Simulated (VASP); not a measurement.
Wanted: the native input for a VASP 6.6.1 run.

* Task: single point
* Functional: PBE
* Dispersion: D3(BJ)
* Potentials or basis: VASP PAW PBE potentials, release 64 (Cr_pv, Se)
* Cutoff: 520 eV
* k mesh: 12 × 12 × 1
* Occupations: gaussian, width 0.02 eV
* Spin: no spin polarisation
* Dipole correction: yes
* Further INCAR settings: ALGO = Fast; EDIFF = 1e-06; NBANDS = 19

The structure of CrSe2 lies in POSCAR:

```
CrSe2
1.0
    3.1731508476      0.0000000000      0.0000000000
   -1.5865754238      2.7480292441      0.0000000000
    0.0000000000      0.0000000000     32.0000000000
Cr Se
1 2
Direct
    0.0000000000      0.0000000000      0.5000000000
    0.3333333333      0.6666666667      0.5491733298
    0.3333333333      0.6666666667      0.4508266702
```

The cell was built by a generator and needn't be a form met in nature.

One way to write it, as run:

INCAR

```
SYSTEM = CrSe2
  ALGO = Fast
  DIPOL = 0.5 0.5 0.500
  EDIFF = 1E-6
  ENCUT = 520
  GGA = PE
  IDIPOL = 3
  ISIF = 2
  ISMEAR = 0
  IVDW = 12
  LASPH = .TRUE.
  LCHARG = .FALSE.
  LDIPOL = .TRUE.
  LREAL = .FALSE.
  LWAVE = .FALSE.
  NBANDS = 19
  NELM = 100
  PREC = Accurate
  SIGMA = 0.02
```

KPOINTS

```
k-points
0
G
  12 12 1
  0 0 0
```

Potentials or basis: VASP PAW PBE potentials, release 64 (Cr_pv, Se).

The run is started by

```sh
$ cat potpaw_PBE.64/Cr_pv/POTCAR potpaw_PBE.64/Se/POTCAR > POTCAR
$ mpirun -np 1 vasp_std > vasp.out
```

It gave:

```json
{
  "Largest force": "0.019 eV/Å",
  "Band gap on the k mesh": "0.80 eV, direct",
  "Dispersion energy per atom": "-0.305 eV"
}
```

It took 110 s on 1 thread of Intel(R) Xeon(R) Platinum 8375C CPU @ 2.90GHz (Ice Lake) (shared host), peak memory 0.41 GiB.
